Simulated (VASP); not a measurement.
Computed with r2SCAN meta-GGA, VASP's PBE PAW potentials (set 64) (plane waves; VASP).

Gaps are without spin-orbit coupling.

Order these relaxed crystals by band gap, smallest first: LiBr, Fm-3m (225); LaAlO3, Pm-3m (221); CsBr, Pm-3m (221); CaF2, Fm-3m (225).

LaAlO3, Pm-3m (221) (4.01 eV), CsBr, Pm-3m (221) (5.18 eV), LiBr, Fm-3m (225) (5.99 eV), CaF2, Fm-3m (225) (7.97 eV)
